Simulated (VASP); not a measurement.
Computed with PBEsol GGA, VASP's PBE PAW potentials (set 64) (plane waves; VASP). Each cell was relaxed at this level, without spin-orbit coupling.

**Question.** Which of these comes out without a gap?
(A) CuCl, F-43m (216)
(B) ZrS2, P-3m1 (164)
(C) TiB2, P6/mmm (191)
(D) BN, P6_3/mmc (194)

**Answer.** C, TiB2, P6/mmm (191). The others have gaps of 0.56 eV (CuCl, F-43m (216)), 0.76 eV (ZrS2, P-3m1 (164)), 4.19 eV (BN, P6_3/mmc (194)).
